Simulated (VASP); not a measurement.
The system is InGaO2.

```xyz
8
Lattice="-3.2750 3.2750 2.7650 3.2750 -3.2750 2.7650 3.2750 3.2750 -2.7650" Properties=species:S:1:pos:R:3 pbc="T T T"
In    0.0000    0.0000    1.3825
In    0.0000    0.0000    4.1475
Ga    0.0000    3.2750    1.3825
Ga    3.2750    0.0000    1.3825
O     2.3777    0.8973    2.7650
O     0.8973    2.3777    0.0000
O     4.1723    0.8974    0.0000
O    -0.8973    2.3776    2.7650
```

The cell was built by a generator and needn't be a form met in nature.

```yaml
Program: VASP 6.6.1
Task: relaxation of cell and atoms
Functional: PBE
Potentials_or_basis: VASP PAW PBE potentials, release 64 (In_d, Ga_d, O)
Cutoff: 520 eV
k_mesh: 3 × 3 × 3
Occupations: gaussian, width 0.15 eV
Spin: no spin polarisation
```

At the start: pressure 9.0 GPa; volume 14.83 Å³/atom.

Task: Where does the relaxation end?

Result: Over 8 steps the energy falls by 40.7 meV/atom and the volume is 16.22 Å³/atom (+9.4 %); space group I4/mcm (No. 140, to 0.05 Å).

Step by step:
```csv
step,energy change (eV),largest force (eV/Å),pressure (GPa),volume (Å³)
1,0.0000,1.1243,9.02,118.63
2,-0.0918,1.0969,-5.30,133.54
3,-0.2666,0.2331,0.22,126.45
4,-0.2666,0.2069,0.56,126.29
5,-0.3036,0.1776,0.42,127.60
6,-0.3221,0.1295,0.28,129.08
7,-0.3233,0.1314,0.09,129.48
8,-0.3259,0.0072,0.40,129.78
```

Final structure:
```cif
data_structure
_symmetry_space_group_name_H-M 'P 1'
_symmetry_Int_Tables_number 1
_cell_length_a 5.5781
_cell_length_b 5.5781
_cell_length_c 5.5781
_cell_angle_alpha 104.218
_cell_angle_beta 104.218
_cell_angle_gamma 120.583
_cell_volume 129.78
loop_
_atom_site_label
_atom_site_type_symbol
_atom_site_fract_x
_atom_site_fract_y
_atom_site_fract_z
_atom_site_occupancy
In1 In 0.25000 0.25000 0.00000 1
In2 In 0.75000 0.75000 0.00000 1
Ga1 Ga 0.75000 0.25000 0.50000 1
Ga2 Ga 0.25000 0.75000 0.50000 1
O1 O 0.63739 0.86261 0.50000 1
O2 O 0.36261 0.13739 0.50000 1
O3 O 0.13739 0.63739 0.77478 1
O4 O 0.86261 0.36261 0.22522 1
```

Caveat: the k mesh is coarse (spacing up to 0.50 Å⁻¹), so the values aren't converged.

The PBE cell relaxation behind this (8 atoms in its input) needed 73 s (wall time) on one MPI rank of Intel Xeon 6975P-C (Granite Rapids). Command: `mpirun -np 1 vasp_std > vasp.out`. The host was shared with other jobs.
